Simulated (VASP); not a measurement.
Input:

```
CELL_PARAMETERS angstrom
      1.82738    -3.16512     0.00000
      1.82738     3.16512     0.00000
      0.00000     0.00000     5.71007
ATOMIC_POSITIONS crystal
  Gd 0.33333 0.66667 0.25000
  Gd 0.66667 0.33333 0.75000
```

All values below come from PBE GGA, VASP's PBE PAW potentials (set 64) (plane waves; VASP 6.6.1). Numerical set-up: 480 eV cut-off, 10×10×6 Γ-centred mesh, first-order Methfessel-Paxton smearing of 0.10 eV, potentials Gd_3.

The 4f electrons are frozen in the core of the lanthanide potential, so the 4f levels and their magnetism are missing. The runs are not spin-polarised, whereas real Gd is a ferromagnetic metal at low temperature.

Each row applies one change to this cell, which was relaxed at other settings and keeps the small stress of the first row; at a fixed cut-off the stress holds a Pulay part, so it need not integrate to ΔE exactly. Stress is in GPa, positive when the cell is compressed.

```csv
change,ΔE (meV/atom),σxx,σyy,σzz,"largest shear component, with its sign (GPa)",largest force (eV/Å)
none,0.0,-0.04,-0.04,-0.03,0.00,0.000
atom 1 (Gd) moved by 0.075 Å along x,1.5,-0.06,-0.07,0.01,0.21,0.074
atom 2 (Gd) moved by 0.200 Å along z,(withheld),(withheld),(withheld),(withheld),(withheld),(withheld)
isotropic strain of -1.5 %,(withheld),(withheld),(withheld),(withheld),(withheld),(withheld)
biaxial strain of -1.0 % in the xy plane,1.7,0.89,0.89,0.47,0.00,0.000
```

Q: Fill in the missing entries.

A: 
- atom 2 (Gd) moved by 0.200 Å along z, ΔE (meV/atom): 29.6
- atom 2 (Gd) moved by 0.200 Å along z, σxx: -0.32
- atom 2 (Gd) moved by 0.200 Å along z, σyy: -0.32
- atom 2 (Gd) moved by 0.200 Å along z, σzz: 1.07
- atom 2 (Gd) moved by 0.200 Å along z, largest shear component, with its sign (GPa): 0.00
- atom 2 (Gd) moved by 0.200 Å along z, largest force (eV/Å): 0.613
- isotropic strain of -1.5 %, ΔE (meV/atom): 8.3
- isotropic strain of -1.5 %, σxx: 1.79
- isotropic strain of -1.5 %, σyy: 1.79
- isotropic strain of -1.5 %, σzz: 2.04
- isotropic strain of -1.5 %, largest shear component, with its sign (GPa): 0.00
- isotropic strain of -1.5 %, largest force (eV/Å): 0.000

Failed runs are left out, and for metals the shear rows, which the mesh's noise covers.

The crystal is elemental Gd in the hcp structure.
